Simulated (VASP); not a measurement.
Output of a VASP run:

**OUTCAR**
```
 ion  position               nearest neighbor table
   1  0.000  0.000  0.000-   4 3.09   5 3.09   5 3.09   4 3.09   5 3.09   4 3.09
   2  0.333  0.667  0.634-   5 2.82   5 2.82   5 2.82   4 2.94   3 3.26   3 3.26   3 3.26
   3  0.667  0.333  0.366-   4 2.82   4 2.82   4 2.82   5 2.94   2 3.26   2 3.26   2 3.26
   4  0.333  0.667  0.224-   3 2.82   3 2.82   3 2.82   2 2.94   1 3.09   1 3.09   1 3.09
   5  0.667  0.333  0.776-   2 2.82   2 2.82   2 2.82   3 2.94   1 3.09   1 3.09   1 3.09
  LATTYP: Found a hexagonal cell.
 ALAT       =     4.5648141979
 C/A-ratio  =     1.5689400681
 Subroutine PRICEL returns:
 Original cell was already a primitive cell.
 Subroutine GETGRP returns: Found 12 space group operations
The static configuration has the point symmetry D_3d.
The dynamic configuration has the point symmetry D_3d.
 Subroutine INISYM returns: Found 12 space group operations
 Subroutine IBZKPT returns following result:
 Found     28 irreducible k-points:

 Following reciprocal coordinates:
            Coordinates               Weight
  0.000000  0.000000  0.000000      1.000000
  0.142857  0.000000  0.000000      6.000000
  0.285714  0.000000  0.000000      6.000000
  0.428571  0.000000  0.000000      6.000000
  0.142857  0.142857  0.000000      6.000000
  0.285714  0.142857  0.000000     12.000000
  0.428571  0.142857  0.000000      6.000000
  0.285714  0.285714  0.000000      6.000000
  0.000000  0.000000  0.250000      2.000000
  0.142857  0.000000  0.250000      6.000000
  0.000000  0.142857  0.250000      6.000000
  0.285714  0.000000  0.250000      6.000000
  0.000000  0.285714  0.250000      6.000000
  0.428571  0.000000  0.250000      6.000000
  0.000000  0.428571  0.250000      6.000000
  0.142857  0.142857  0.250000     12.000000
  0.285714  0.142857  0.250000     12.000000
 -0.142857  0.428571  0.250000     12.000000
  0.428571  0.142857  0.250000     12.000000
  0.285714  0.285714  0.250000     12.000000
  0.000000  0.000000  0.500000      1.000000
  0.142857  0.000000  0.500000      6.000000
  0.285714  0.000000  0.500000      6.000000
  0.428571  0.000000  0.500000      6.000000
  0.142857  0.142857  0.500000      6.000000
  0.285714  0.142857  0.500000     12.000000
  0.428571  0.142857  0.500000      6.000000
  0.285714  0.285714  0.500000      6.000000
   k-points           NKPTS =     28   k-points in BZ     NKDIM =     28   number of bands    NBANDS=     12
   number of dos      NEDOS =    301   number of ions     NIONS =      5
   total plane-waves  NPLWV =  43200
   dimension x,y,z NGX =    30 NGY =   30 NGZ =   48
   dimension x,y,z NGXF=    60 NGYF=   60 NGZF=   96
   ions per type =               3   2
   PREC   = accura    normal or accurate (medium, high low for compatibility)
   ISTART =      0    job   : 0-new  1-cont  2-samecut
   ICHARG =      2    charge: 1-file 2-atom 10-const
   ISPIN  =      1    spin polarized calculation?
   LNONCOLLINEAR =      F non collinear calculations
   LSORBIT =      F    spin-orbit coupling
   INIWAV =      1    electr: 0-lowe 1-rand  2-diag
   ENCUT  =  400.0 eV  29.40 Ry    5.42 a.u.   7.44  7.44 11.68*2*pi/ulx,y,z
   NELM   =    100;   NELMIN=  2; NELMDL= -5     # of ELM steps
   EDIFF  = 0.1E-05   stopping-criterion for ELM
   LREAL  =      F    real-space projection
   NLSPLINE    = F    spline interpolate recip. space projectors
   LMAXMIX     =    4 max onsite mixed and CHGCAR
   VOSKOWN=      0    Vosko Wilk Nusair interpolation
   EDIFFG = -.2E-01   stopping-criterion for IOM
   NSW    =     60    number of steps for IOM
   NBLOCK =      1;   KBLOCK =     60    inner block; outer block
   IBRION =      2    ionic relax: 0-MD 1-quasi-New 2-CG
   NFREE  =      1    steps in history (QN), initial steepest desc. (CG)
   ISIF   =      3    stress and relaxation
   ISYM   =      2    0-nonsym 1-usesym 2-fastsym
   TEIN   =    0.0    initial temperature
   TEBEG  =    0.0;   TEEND  =   0.0 temperature during run
   SMASS  =  -3.00    Nose mass-parameter (am)
   PSTRESS=    0.0 pullay stress
   NELECT =      16.0000    total number of electrons
...
```

OSZICAR:
```
...
DAV:   5    -0.167874754347E+02   -0.81141E-03   -0.81135E-03   800   0.719E-01    0.431E+00
DAV:   6    -0.162758597750E+02    0.51162E+00   -0.68496E-01   740   0.377E+00    0.263E+00
DAV:   7    -0.161595596755E+02    0.11630E+00   -0.44978E-01   780   0.314E+00    0.102E+00
DAV:   8    -0.161557049737E+02    0.38547E-02   -0.20517E-02   772   0.897E-01    0.467E-02
DAV:   9    -0.161556476119E+02    0.57362E-04   -0.69945E-04   780   0.191E-01    0.303E-02
DAV:  10    -0.161556595613E+02   -0.11949E-04   -0.55398E-05   824   0.499E-02    0.105E-02
DAV:  11    -0.161556638792E+02   -0.43179E-05   -0.97292E-06   716   0.188E-02    0.544E-03
DAV:  12    -0.161556635793E+02    0.29993E-06   -0.28544E-06   772   0.909E-03
   1 F= -.16155664E+02 E0= -.16155713E+02  d E =-.161557E+02
       N       E                     dE             d eps       ncg     rms          rms(c)
DAV:   1    -0.161560404505E+02   -0.37657E-03   -0.31893E-03   760   0.310E-01    0.364E-02
DAV:   2    -0.161559616053E+02    0.78845E-04   -0.14776E-04   780   0.771E-02    0.210E-02
DAV:   3    -0.161559325200E+02    0.29085E-04   -0.94687E-05   812   0.473E-02    0.469E-03
DAV:   4    -0.161559324335E+02    0.86515E-07   -0.42431E-06   732   0.137E-02
   2 F= -.16155932E+02 E0= -.16155997E+02  d E =-.268854E-03
       N       E                     dE             d eps       ncg     rms          rms(c)
DAV:   1    -0.161562020963E+02   -0.26958E-03   -0.46870E-03   760   0.377E-01    0.439E-02
DAV:   2    -0.161560866839E+02    0.11541E-03   -0.21383E-04   780   0.930E-02    0.254E-02
DAV:   3    -0.161560430585E+02    0.43625E-04   -0.14022E-04   812   0.576E-02    0.577E-03
DAV:   4    -0.161560428734E+02    0.18505E-06   -0.62456E-06   740   0.166E-02
   3 F= -.16156043E+02 E0= -.16156123E+02  d E =-.379294E-03
       N       E                     dE             d eps       ncg     rms          rms(c)
DAV:   1    -0.161562950249E+02   -0.25197E-03   -0.23330E-03   752   0.299E-01    0.336E-02
DAV:   2    -0.161562341314E+02    0.60893E-04   -0.11923E-04   800   0.693E-02    0.202E-02
DAV:   3    -0.161562135388E+02    0.20593E-04   -0.62988E-05   804   0.385E-02    0.471E-03
DAV:   4    -0.161562125900E+02    0.94883E-06   -0.25475E-06   664   0.111E-02
   4 F= -.16156213E+02 E0= -.16156300E+02  d E =-.169717E-03
       N       E                     dE             d eps       ncg     rms          rms(c)
DAV:   1    -0.161563353649E+02   -0.12183E-03   -0.45160E-03   752   0.416E-01    0.452E-02
DAV:   2    -0.161562208666E+02    0.11450E-03   -0.22538E-04   800   0.957E-02    0.272E-02
DAV:   3    -0.161561820421E+02    0.38824E-04   -0.11735E-04   804   0.526E-02    0.663E-03
DAV:   4    -0.161561803518E+02    0.16903E-05   -0.48883E-06   744   0.153E-02    0.604E-03
DAV:   5    -0.161561794217E+02    0.93010E-06   -0.10692E-06   424   0.620E-03
   5 F= -.16156179E+02 E0= -.16156274E+02  d E =-.136548E-03
       N       E                     dE             d eps       ncg     rms          rms(c)
DAV:   1    -0.161562886009E+02   -0.10825E-03   -0.15800E-03   752   0.246E-01    0.270E-02
DAV:   2    -0.161562487688E+02    0.39832E-04   -0.79594E-05   796   0.568E-02    0.162E-02
DAV:   3    -0.161562366646E+02    0.12104E-04   -0.41341E-05   804   0.313E-02    0.387E-03
DAV:   4    -0.161562365037E+02    0.16085E-06   -0.15919E-06   472   0.911E-03
   6 F= -.16156237E+02 E0= -.16156327E+02  d E =-.193630E-03
```

### OUTCAR
```
------------------------ aborting loop because EDIFF is reached ----------------------------------------
  FORCE on cell =-STRESS in cart. coord.  units (eV):
  Direction    XX          YY          ZZ          XY          YZ          ZX
  --------------------------------------------------------------------------------------
  Total        0.0107781      0.0107781     -0.0744867      0.0000000     -0.0000000      0.0000000
  in kB        0.1337058      0.1337058     -0.9240296      0.0000000     -0.0000000      0.0000000
  external PRESSURE =      -0.2188727 kB  Pullay stress =       0.0000000 kB
  volume of cell :      129.15
      direct lattice vectors                 reciprocal lattice vectors
     2.277433472 -3.944630643 -0.000000000     0.219545381 -0.126754580  0.000000000
     2.277433472  3.944630643  0.000000000     0.219545381  0.126754580  0.000000000
     0.000000000  0.000000000  7.188217914    -0.000000000 -0.000000000  0.139116539
 POSITION                                       TOTAL-FORCE (eV/Angst)
 -----------------------------------------------------------------------------------
      0.00000      0.00000      0.00000        -0.000000      0.000000      0.000000
      2.27743      1.31488      4.54999        -0.000000      0.000000     -0.017286
      2.27743     -1.31488      2.63823        -0.000000      0.000000      0.017286
      2.27743      1.31488      1.60877        -0.000000      0.000000      0.004716
      2.27743     -1.31488      5.57945         0.000000     -0.000000     -0.004716
 -----------------------------------------------------------------------------------
    total drift:                                0.000000      0.000000      0.000000
  FREE ENERGIE OF THE ION-ELECTRON SYSTEM (eV)
  ---------------------------------------------------
  free  energy   TOTEN  =       -16.1562365037 eV

  energy  without entropy=      -16.1565094071  energy(sigma->0) =      -16.15632747

 reached required accuracy - stopping structural energy minimisation
```
(Selected blocks of OUTCAR.)

**POSCAR**
```
Mg3Sb2
1
    2.2824070300    -3.9532450987     0.0000000000
    2.2824070300     3.9532450987     0.0000000000
    0.0000000000    -0.0000000000     7.1619198983
Mg Sb
3 2
Direct
  0.0000000000   0.0000000000   1.0000000000
  0.3333330000   0.6666670000   0.6340342935
  0.6666670000   0.3333330000   0.3659657065
  0.3333330000   0.6666670000   0.2239644282
  0.6666670000   0.3333330000   0.7760355718
```

**Question.** Write an INCAR and KPOINTS that could have produced this output.

**Answer.** Several could match; the one computed here: the input of the run itself, PBEsol GGA, plane waves, VASP's PBE PAW potentials (set 64).

**INCAR**
```
ALGO = Normal
EDIFF = 1E-6
EDIFFG = -0.02
ENCUT = 400
GGA = PS
IBRION = 2
ISIF = 3
ISMEAR = 1
LASPH = .True.
LCHARG = .False.
LMAXMIX = 4
LREAL = .False.
LWAVE = .False.
NELM = 100
NSW = 60
PREC = Accurate
SIGMA = 0.1
SYSTEM = Mg3Sb2
```

### KPOINTS
```
Automatic
0
Gamma
7 7 4
0 0 0
```

POTCAR, in this order: Mg Sb (PBE.64 set). Program: vasp_std.

The compound is Mg3Sb2 in the a-la2o3 structure. This run relaxes it. Symmetry was kept, so distortions that lower it aren't found. The start is the result of an earlier pass.
